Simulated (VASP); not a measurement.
Input of a VASP 6.6.1 run:

INCAR

```
SYSTEM = CdAg
ALGO     = Normal         ! electronic algorithm
EDIFF    = 1E-7           ! SCF threshold, eV
ENCUT    = 520            ! plane-wave cutoff, eV
GGA      = PS             ! functional
ISIF     = 2              ! what is computed and relaxed
ISMEAR   = 1              ! smearing method
LASPH    = .True.         ! aspherical terms in the spheres
LCHARG   = .False.        ! write CHGCAR
LREAL    = .False.        ! projectors in reciprocal space
LWAVE    = .False.        ! write WAVECAR
NBANDS   = 31             ! bands
NELM     = 80             ! most SCF steps
PREC     = Accurate       ! precision mode
SIGMA    = 0.1            ! smearing width, eV
```

File KPOINTS:

```
k-points
0
Gamma
  5 5 5
  0 0 0
```

File POSCAR:

```
CdAg
1.0
    4.0420127602      0.0000000000      0.0000000000
    0.0000000000      4.2310138958      0.0000000000
    0.0000000000      0.0000000000      4.2310138958
Cd Ag
2 2
Direct
    0.0000000000      0.0000000000      0.0000000000
    0.0000000000      0.5000000000      0.5000000000
    0.5000000000      0.0000000000      0.5000000000
    0.5000000000      0.5000000000      0.0000000000
```

Potentials or basis: VASP PAW PBE potentials, release 64 (Cd, Ag).

Run with:

```console
$ cat potpaw_PBE.64/Cd/POTCAR potpaw_PBE.64/Ag/POTCAR > POTCAR
$ mpirun -np 1 vasp_std > vasp.out
```

Problem. Predict the pressure.

Solution. 0.4 GPa.

Problem. Predict the band gap on the k mesh.

Solution. Zero (band 23 reaches 8.53 eV, above the bottom of band 24 at 4.41 eV).

Stress tensor (GPa, compression positive):
```
0.30 0.00 0.00
0.00 0.39 0.00
0.00 0.00 0.39
```

Caveat: the PAW data sets were made with another functional, which shifts forces and pressure a little.

Run time: the PBEsol single point behind this (4 atoms in its input) needed 34 s on one MPI rank of Intel Xeon 6975P-C. The host was shared with other jobs.
